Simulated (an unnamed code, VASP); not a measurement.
# Cross-check of BaSrTi2O6 (BaTiO3/SrTiO3 (001), perovskite) between VASP and the unnamed code

Wanted: the spread between two codes on one cell, functional and k mesh. The structure shown is the end of the VASP relaxation below.

Method: plane waves, with VASP 6.6.1 beside it; single point at LDA, in the unnamed code.

## 1. The structure

The cell holds 30 atoms: 3 Ba, 18 O, 6 Ti and 3 Sr. Cell: a = 3.939 Å, b = 3.939 Å, c = 23.349 Å, α = 90.0°, β = 90.0°, γ = 90.0°. It derives from BaTiO3. As first built, before any earlier steps moved the atoms (in the runner's words): superlattice of 15 atoms of BaTiO3 and 15 of SrTiO3 on the BaTiO3 lattice. The structure's axis is c.

## 2. VASP: relaxation, LDA

This run makes the geometry at which the two programs are then compared.

Lines of VASP's logs that name or quote its potential files are left out.

File INCAR:

```
SYSTEM = BaSrTi2O6
PREC = Normal
ENCUT = 520
EDIFF = 1E-05
NELM = 120
ISMEAR = 0
SIGMA = 0.05
LREAL = Auto
ALGO = Fast
GGA = CA
NBANDS = 144
LASPH = .TRUE.
LORBIT = 11
LWAVE = .FALSE.
LCHARG = .FALSE.
KPAR = 4
IBRION = 2
NSW = 60
ISIF = 2
EDIFFG = -0.03
POTIM = 0.4
MAXMIX = 40
ISYM = 2
```

File POSCAR:

```
BaSrTi2O6
1.0
    3.9393525210      0.0000000000      0.0000000000
    0.0000000000      3.9393525210      0.0000000000
    0.0000000000      0.0000000000     23.3487188040
Ba O Ti Sr
3 18 6 3
Direct
    0.0000000000      0.0000000000      0.0000000000
    0.0000000000      0.0000000000      0.1687181450
    0.0000000000      0.0000000000      0.3374362900
    0.5000000000      0.5000000000      0.0000000000
    0.5000000000      0.0000000000      0.0843590720
    0.0000000000      0.5000000000      0.0843590720
    0.5000000000      0.5000000000      0.1687181450
    0.5000000000      0.0000000000      0.2530772170
    0.0000000000      0.5000000000      0.2530772170
    0.5000000000      0.5000000000      0.3374362900
    0.5000000000      0.0000000000      0.4217953620
    0.0000000000      0.5000000000      0.4217953620
    0.5000000000      0.5000000000      0.5064359810
    0.5000000000      0.0000000000      0.5882206610
    0.0000000000      0.5000000000      0.5882206610
    0.5000000000      0.5000000000      0.6700053410
    0.5000000000      0.0000000000      0.7517900210
    0.0000000000      0.5000000000      0.7517900210
    0.5000000000      0.5000000000      0.8335747010
    0.5000000000      0.0000000000      0.9153593820
    0.0000000000      0.5000000000      0.9153593820
    0.5000000000      0.5000000000      0.0843590720
    0.5000000000      0.5000000000      0.2530772170
    0.5000000000      0.5000000000      0.4217953620
    0.5000000000      0.5000000000      0.5882206610
    0.5000000000      0.5000000000      0.7517900210
    0.5000000000      0.5000000000      0.9153593820
    0.0000000000      0.0000000000      0.5064359810
    0.0000000000      0.0000000000      0.6700053410
    0.0000000000      0.0000000000      0.8335747010
```

File KPOINTS:

```
Automatic mesh
0
Gamma
6 6 1
0 0 0
```

Potentials, in the order of the species: Ba_sv_GW, O, Ti_sv and Sr_sv (LDA family, release 64).

Run with:

```
$ mpirun -np 4 vasp_std
```

Numbers of over 12 decimals in the logs are rounded to 6 here.

What it wrote:

```text
[banner, memory and clock lines left out]
running    4 mpi-ranks, on    1 nodes
 distrk:  each k-point on    1 cores,    4 groups
 distr:  one band on    1 cores,    1 groups

 POSCAR found type information on POSCAR BaO TiSr
 POSCAR found :  4 types and      30 ions
 LDA part: xc-table for (Slater(with rela. corr.)+CA(PZ))
 , standard interpolation
 POSCAR, INCAR and KPOINTS ok, starting setup
 FFT: planning ... GRIDC
 FFT: planning ... GRID_SOFT
 FFT: planning ... GRID
 WAVECAR not read
 entering main loop
       N       E                     dE             d eps       ncg     rms          rms(c)
DAV:   1     0.392935096303E+04    0.39294E+04   -0.10782E+05  2880   0.185E+03
DAV:   2     0.521339092445E+03   -0.34080E+04   -0.31927E+04  3072   0.580E+02
DAV:   3    -0.262466363620E+03   -0.78381E+03   -0.76313E+03  3832   0.251E+02
DAV:   4    -0.333261273724E+03   -0.70795E+02   -0.70422E+02  4704   0.855E+01
DAV:   5    -0.337846783868E+03   -0.45855E+01   -0.45820E+01  5456   0.204E+01    0.669E+01
RMM:   6    -0.273403204247E+03    0.64444E+02   -0.34419E+02  3971   0.487E+01    0.301E+01
RMM:   7    -0.273325667701E+03    0.77537E-01   -0.35447E+01  4463   0.196E+01    0.289E+01
RMM:   8    -0.273462710236E+03   -0.13704E+00   -0.12395E+01  4698   0.857E+00    0.196E+01
RMM:   9    -0.273694642022E+03   -0.23193E+00   -0.34648E+00  4595   0.607E+00    0.838E+00
RMM:  10    -0.273769158527E+03   -0.74517E-01   -0.26792E+00  4748   0.405E+00    0.441E+00
RMM:  11    -0.273829328493E+03   -0.60170E-01   -0.11871E+00  4745   0.312E+00    0.168E+00
RMM:  12    -0.273914467513E+03   -0.85139E-01   -0.10299E+00  4699   0.252E+00    0.214E+00
RMM:  13    -0.273949714564E+03   -0.35247E-01   -0.63127E-01  4929   0.186E+00    0.838E-01
RMM:  14    -0.273996348904E+03   -0.46634E-01   -0.55201E-01  5070   0.145E+00    0.101E+00
[...]
RMM:  41    -0.274066623190E+03    0.19371E-02    0.10520E-02  3126   0.226E-01    0.330E-01
RMM:  42    -0.274065144347E+03    0.14788E-02    0.56272E-03  2982   0.222E-01    0.327E-01
RMM:  43    -0.274063078304E+03    0.20660E-02    0.10686E-02  3434   0.236E-01    0.267E-01
RMM:  44    -0.274061531158E+03    0.15471E-02    0.54713E-03  3085   0.229E-01    0.234E-01
RMM:  45    -0.274059445054E+03    0.20861E-02    0.10754E-02  2834   0.222E-01    0.226E-01
RMM:  46    -0.274057867874E+03    0.15772E-02    0.51160E-03  3022   0.224E-01    0.201E-01
RMM:  47    -0.274055744247E+03    0.21236E-02    0.10437E-02  2652   0.218E-01    0.203E-01
RMM:  48    -0.274054157092E+03    0.15872E-02    0.44384E-03  2892   0.219E-01    0.187E-01
[...]
RMM:   6    -0.274168226985E+03   -0.53809E-04   -0.75635E-04  4098   0.632E-02    0.187E-01
RMM:   7    -0.274168260152E+03   -0.33167E-04   -0.46289E-04  3551   0.502E-02    0.208E-01
RMM:   8    -0.274168281149E+03   -0.20997E-04   -0.29425E-04  3288   0.405E-02    0.202E-01
RMM:   9    -0.274168296312E+03   -0.15164E-04   -0.20180E-04  3143   0.335E-02    0.187E-01
RMM:  10    -0.274168305643E+03   -0.93303E-05   -0.13770E-04  3051   0.281E-02    0.170E-01
RMM:  11    -0.274168313813E+03   -0.81701E-05   -0.98269E-05  2888   0.243E-02
   8 F= -.27416831E+03 E0= -.27416831E+03  d E =-.220345E-02
[... from here on, the cycles between the ionic steps are left out ...]
   9 F= -.27416835E+03 E0= -.27416835E+03  d E =-.223465E-02
[...]
WARNING in EDDRMM: call to ZHEGV failed, returncode =   6  3    100
  10 F= -.27416933E+03 E0= -.27416933E+03  d E =-.988665E-03
  11 F= -.27416950E+03 E0= -.27416950E+03  d E =-.115681E-02
  12 F= -.27417032E+03 E0= -.27417032E+03  d E =-.819023E-03
[...]
WARNING in EDDRMM: call to ZHEGV failed, returncode =   8  4     50
  13 F= -.27417072E+03 E0= -.27417072E+03  d E =-.121546E-02
[...]
WARNING in EDDRMM: call to ZHEGV failed, returncode =   8  4     52
  14 F= -.27417151E+03 E0= -.27417151E+03  d E =-.789372E-03
[...]
WARNING in EDDRMM: call to ZHEGV failed, returncode =   6  3     45
  15 F= -.27417156E+03 E0= -.27417156E+03  d E =-.847576E-03
 curvature:  -1.39 expect dE=-0.115E-02 dE for cont linesearch -0.154E-05
 trial: gam= 0.61536 g(F)=  0.826E-03 g(S)=  0.000E+00 ort =-0.634E-04 (trialstep = 0.895E+00)
 search vector abs. value=  0.213E-02
 bond charge predicted
       N       E                     dE             d eps       ncg     rms          rms(c)
DAV:   1    -0.274170026421E+03    0.15376E-02   -0.26989E-01  3216   0.245E+00    0.877E-01
RMM:   2    -0.274171634448E+03   -0.16080E-02   -0.17817E-02  4276   0.545E-01    0.852E-01
RMM:   3    -0.274171898048E+03   -0.26360E-03   -0.35220E-03  4445   0.180E-01    0.583E-01
RMM:   4    -0.274171934277E+03   -0.36229E-04   -0.84001E-04  4428   0.787E-02    0.402E-01
RMM:   5    -0.274171950161E+03   -0.15884E-04   -0.36035E-04  3904   0.482E-02    0.348E-01
RMM:   6    -0.274171950695E+03   -0.53444E-06   -0.20442E-04  3538   0.366E-02    0.297E-01
RMM:   7    -0.274171952876E+03   -0.21802E-05   -0.13904E-04  3086   0.288E-02    0.203E-01
RMM:   8    -0.274171958666E+03   -0.57900E-05   -0.79582E-05  2774   0.236E-02
  16 F= -.27417196E+03 E0= -.27417196E+03  d E =-.393810E-03
 trial-energy change:   -0.000394  1 .order   -0.000364   -0.000705   -0.000024
 step:   0.9266(harm=  0.9266)  dis= 0.00274  next Energy=  -274.171930 (dE=-0.365E-03)
 reached required accuracy - stopping structural energy minimisation
```

From OUTCAR (step 2):

```text
ion  position               nearest neighbor table
   1  0.000  0.000  0.000-  30 3.89
   2  0.000  0.000  0.169-
   3  0.000  0.000  0.337-  28 3.95
   4  0.500  0.500  0.000-  22 1.97  27 1.98
   5  0.500  0.000  0.084-  22 1.97  22 1.97
   6  0.000  0.500  0.084-  22 1.97  22 1.97
   7  0.500  0.500  0.169-  23 1.97  22 1.97
   8  0.500  0.000  0.253-  23 1.97  23 1.97
   9  0.000  0.500  0.253-  23 1.97  23 1.97
  10  0.500  0.500  0.337-  24 1.97  23 1.97
  11  0.500  0.000  0.422-  24 1.97  24 1.97  28 2.79  28 2.79
  12  0.000  0.500  0.422-  24 1.97  24 1.97  28 2.79  28 2.79
  13  0.500  0.500  0.506-  25 1.91  24 1.98  28 2.79  28 2.79  28 2.79  28 2.79
  14  0.500  0.000  0.588-  25 1.97  25 1.97  29 2.74  28 2.74  28 2.74  29 2.74
  15  0.000  0.500  0.588-  25 1.97  25 1.97  29 2.74  28 2.74  29 2.74  28 2.74
  16  0.500  0.500  0.670-  25 1.91  26 1.91  29 2.79  29 2.79  29 2.79  29 2.79
  17  0.500  0.000  0.752-  26 1.97  26 1.97  29 2.74  29 2.74  30 2.74  30 2.74
  18  0.000  0.500  0.752-  26 1.97  26 1.97  29 2.74  29 2.74  30 2.74  30 2.74
  19  0.500  0.500  0.834-  26 1.91  27 1.91  30 2.79  30 2.79  30 2.79  30 2.79
  20  0.500  0.000  0.915-  27 1.97  27 1.97  30 2.74  30 2.74
  21  0.000  0.500  0.915-  27 1.97  27 1.97  30 2.74  30 2.74
  22  0.500  0.500  0.084-   4 1.97   5 1.97   6 1.97   5 1.97   6 1.97   7 1.97
  23  0.500  0.500  0.253-   7 1.97   8 1.97   9 1.97   8 1.97   9 1.97  10 1.97
  24  0.500  0.500  0.422-  10 1.97  11 1.97  12 1.97  11 1.97  12 1.97  13 1.98  28 3.42  28 3.42
                            28 3.42  28 3.42
  25  0.500  0.500  0.588-  13 1.91  16 1.91  15 1.97  14 1.97  14 1.97  15 1.97  28 3.38  28 3.38
                            29 3.38  29 3.38  28 3.38  29 3.38  28 3.38  29 3.38
  26  0.500  0.500  0.752-  16 1.91  19 1.91  18 1.97  17 1.97  17 1.97  18 1.97  29 3.38  29 3.38
                            29 3.38  29 3.38  30 3.38  30 3.38  30 3.38  30 3.38
  27  0.500  0.500  0.915-  19 1.91  20 1.97  21 1.97  20 1.97  21 1.97   4 1.98  30 3.38  30 3.38
                            30 3.38  30 3.38
  28  0.000  0.000  0.506-  14 2.74  15 2.74  15 2.74  14 2.74  13 2.79  13 2.79  13 2.79  13 2.79
                            11 2.79  12 2.79  12 2.79  11 2.79  25 3.38  25 3.38  25 3.38  25 3.38
  29  0.000  0.000  0.670-  14 2.74  15 2.74  17 2.74  18 2.74  15 2.74  18 2.74  14 2.74  17 2.74
                            16 2.79  16 2.79  16 2.79  16 2.79  26 3.38  25 3.38  25 3.38  25 3.38
  30  0.000  0.000  0.834-  17 2.74  18 2.74  18 2.74  17 2.74  20 2.74  21 2.74  21 2.74  20 2.74
                            19 2.79  19 2.79  19 2.79  19 2.79  26 3.38  26 3.38  26 3.38  26 3.38

  LATTYP: Found a simple tetragonal cell.
 ALAT       =     3.9393525210
 C/A-ratio  =     5.9270447820

 Subroutine GETGRP returns: Found  8 space group operations
 (whereof  8 operations were pure point group operations)

The static configuration has the point symmetry C_4v.

 Found     10 irreducible k-points:

   k-points           NKPTS =     10   k-points in BZ     NKDIM =     10   number of bands    NBANDS=    144

   dimension x,y,z NGX =    24 NGY =   24 NGZ =  140
   dimension x,y,z NGXF=    48 NGYF=   48 NGZF=  280

   ENCUT  =  520.0 eV  38.22 Ry    6.18 a.u.   7.32  7.32 43.41*2*pi/ulx,y,z

   NELECT =     240.0000    total number of electrons

 k-points in reciprocal lattice and weights: Automatic mesh
   0.00000000  0.00000000  0.00000000       0.028
   0.16666667  0.00000000  0.00000000       0.111
   0.33333333  0.00000000  0.00000000       0.111
   0.50000000  0.00000000  0.00000000       0.056
   0.16666667  0.16666667  0.00000000       0.111
   0.33333333  0.16666667  0.00000000       0.222
   0.50000000  0.16666667  0.00000000       0.111
   0.33333333  0.33333333  0.00000000       0.111
   0.50000000  0.33333333  0.00000000       0.111
   0.50000000  0.50000000  0.00000000       0.028

 average (electrostatic) potential at core
       1 -69.2058       2 -69.1788       3 -69.2260       4 -69.6840       5 -69.7164
       6 -69.7164       7 -69.6954       8 -69.7219       9 -69.7219      10 -69.7006
      11 -69.7204      12 -69.7204      13 -69.8685      14 -69.7174      15 -69.7174
      16 -69.8501      17 -69.6974      18 -69.6974      19 -69.8456      20 -69.7059
      21 -69.7059      22 -75.7580      23 -75.7690      24 -75.7315      25 -75.6803
      26 -75.6639      27 -75.7106      28 -33.4320      29 -33.4817      30 -33.4006

 E-fermi :   4.9817

 k-point     1 :       0.0000    0.0000    0.0000
  band No.  band energies     occupation
    ...
    116       4.3198      2.00000
    117       4.3198      2.00000
    118       4.5127      2.00000
    119       4.5208      2.00000
    120       4.5208      2.00000
    121       6.4522      0.00000
    122       6.4857      0.00000
    123       6.4857      0.00000
    124       6.4995      0.00000
    125       6.5134      0.00000
    ...

 k-point     2 :       0.1667    0.0000    0.0000
  band No.  band energies     occupation
    ...
    116       4.0773      2.00000
    117       4.1095      2.00000
    118       4.1342      2.00000
    119       4.3322      2.00000
    120       4.3510      2.00000
    121       6.5226      0.00000
    122       7.0056      0.00000
    123       7.0181      0.00000
    124       7.0480      0.00000
    125       7.0532      0.00000
    ...

 k-point     3 :       0.3333    0.0000    0.0000
  band No.  band energies     occupation
    ...
    116       4.1007      2.00000
    117       4.1101      2.00000
    118       4.3242      2.00000
    119       4.3268      2.00000
    120       4.4216      2.00000
    121       6.6001      0.00000
    122       7.1603      0.00000
    123       7.1650      0.00000
    124       7.9473      0.00000
    125       7.9603      0.00000
    ...

  Total       -9.5841276     -9.5841276     -2.8939493      0.0000000      0.0000000     -0.0000000
  in kB      -42.3789725    -42.3789725    -12.7964280      0.0000000      0.0000000     -0.0000000
  external PRESSURE =     -32.5181244 kB  Pullay stress =       0.0000000 kB

  energy-cutoff  :      520.00
  volume of cell :      362.34
      direct lattice vectors                 reciprocal lattice vectors
     3.939352521  0.000000000  0.000000000     0.253848823  0.000000000  0.000000000
     0.000000000  3.939352521  0.000000000     0.000000000  0.253848823  0.000000000
     0.000000000  0.000000000 23.348718804     0.000000000  0.000000000  0.042828902

 POSITION                                       TOTAL-FORCE (eV/Angst)
 -----------------------------------------------------------------------------------
      0.00000      0.00000     23.34125        -0.000000     -0.000000      0.003112
      3.93935      0.00000      3.94733        -0.000000     -0.000000      0.015340
      0.00000      0.00000      7.90904        -0.000000     -0.000000     -0.014125
      1.96968      1.96968     23.34536         0.000000     -0.000000     -0.013531
      1.96968      0.00000      1.96578        -0.000000     -0.000000      0.013285
      0.00000      1.96968      1.96578        -0.000000      0.000000      0.013285
      1.96968      1.96968      3.94547        -0.000000     -0.000000     -0.011787
      1.96968      0.00000      5.92552        -0.000000      0.000000      0.003092
      0.00000      1.96968      5.92552        -0.000000     -0.000000      0.003092
      1.96968      1.96968      7.89774        -0.000000     -0.000000      0.012331
      1.96968      3.93935      9.90679        -0.000000     -0.000000      0.002466
      3.93935      1.96968      9.90679        -0.000000     -0.000000      0.002466
      1.96968      1.96968     11.79211        -0.000000     -0.000000     -0.008527
      1.96968      3.93935     13.70999        -0.000000     -0.000000      0.006883
      3.93935      1.96968     13.70999        -0.000000     -0.000000      0.006883
      1.96968      1.96968     15.62474        -0.000000     -0.000000      0.007883
      1.96968      3.93935     17.54434        -0.000000     -0.000000     -0.011501
      3.93935      1.96968     17.54434        -0.000000     -0.000000     -0.011501
      1.96968      1.96968     19.45778        -0.000000     -0.000000     -0.002275
      1.96968      0.00000     21.33971        -0.000000     -0.000000     -0.011488
      3.93935      1.96968     21.33971        -0.000000      0.000000     -0.011488
      1.96968      1.96968      1.97501        -0.000000      0.000000      0.000717
      1.96968      1.96968      5.93015        -0.000000     -0.000000      0.000366
      1.96968      1.96968      9.88523         0.000000      0.000000      0.008549
      1.96968      1.96968     13.71311         0.000000     -0.000000     -0.003111
      1.96968      1.96968     17.54605        -0.000000     -0.000000      0.012152
      1.96968      1.96968     21.37138         0.000000      0.000000     -0.009311
      0.00000      3.93935     11.80272        -0.000000     -0.000000     -0.015491
      0.00000      3.93935     15.62837         0.000000     -0.000000      0.024351
      0.00000      3.93935     19.46032        -0.000000     -0.000000     -0.012118
 -----------------------------------------------------------------------------------
    total drift:                                0.000000     -0.000000      0.051494

  FREE ENERGIE OF THE ION-ELECTRON SYSTEM (eV)
  ---------------------------------------------------
  free  energy   TOTEN  =      -274.1719586656 eV

  energy  without entropy=     -274.1719586656  energy(sigma->0) =     -274.17195867

 reached required accuracy - stopping structural energy minimisation

 total charge
# of ion       s       p       d       f       tot
--------------------------------------------------
    1        2.489   5.723   0.345   0.089   8.646
    2        2.490   5.724   0.346   0.089   8.650
    3        2.488   5.722   0.344   0.088   8.643
    4        1.554   3.463   0.000   0.000   5.017
    5        1.554   3.464   0.000   0.000   5.018
    6        1.554   3.464   0.000   0.000   5.018
    7        1.554   3.462   0.000   0.000   5.015
    8        1.554   3.463   0.000   0.000   5.017
    9        1.554   3.463   0.000   0.000   5.017
   10        1.554   3.463   0.000   0.000   5.016
   11        1.552   3.463   0.000   0.000   5.016
   12        1.552   3.463   0.000   0.000   5.016
   13        1.557   3.479   0.000   0.000   5.036
   14        1.551   3.464   0.000   0.000   5.014
   15        1.551   3.464   0.000   0.000   5.014
   16        1.556   3.480   0.000   0.000   5.036
   17        1.551   3.463   0.000   0.000   5.014
   18        1.551   3.463   0.000   0.000   5.014
   19        1.557   3.480   0.000   0.000   5.037
   20        1.553   3.464   0.000   0.000   5.017
   21        1.553   3.464   0.000   0.000   5.017
   22        2.226   6.307   1.770   0.000  10.303
   23        2.225   6.307   1.769   0.000  10.301
   24        2.230   6.318   1.780   0.000  10.329
   25        2.235   6.330   1.791   0.000  10.356
   26        2.235   6.330   1.791   0.000  10.355
   27        2.231   6.319   1.782   0.000  10.331
   28        1.998   5.784   0.211   0.000   7.993
   29        1.998   5.782   0.209   0.000   7.989
   30        1.998   5.784   0.212   0.000   7.994
--------------------------------------------------
tot         54.806 134.817  12.350   0.266 202.239

[... 3 further parts left out ...]
```

This run has no spin polarisation, so a moment on Ti, if there is one, isn't seen. The run keeps the 8 symmetry operations of its start, so it cannot find a distortion of lower symmetry.

(Part 1 of 2 ends here.)

[Lines on the potential files, build, host, timing and source positions are cut from VASP's logs without a mark.]

[Logs are printed without paths, hosts, clocks, repeated set-up lines and the standing remarks that a program may print on its own settings, such as how far it seeks lower states.]

[Hosts, paths, dates, database ids (printed as entryN), source tags and the programs' standing remarks are cut or masked in the printed files.]
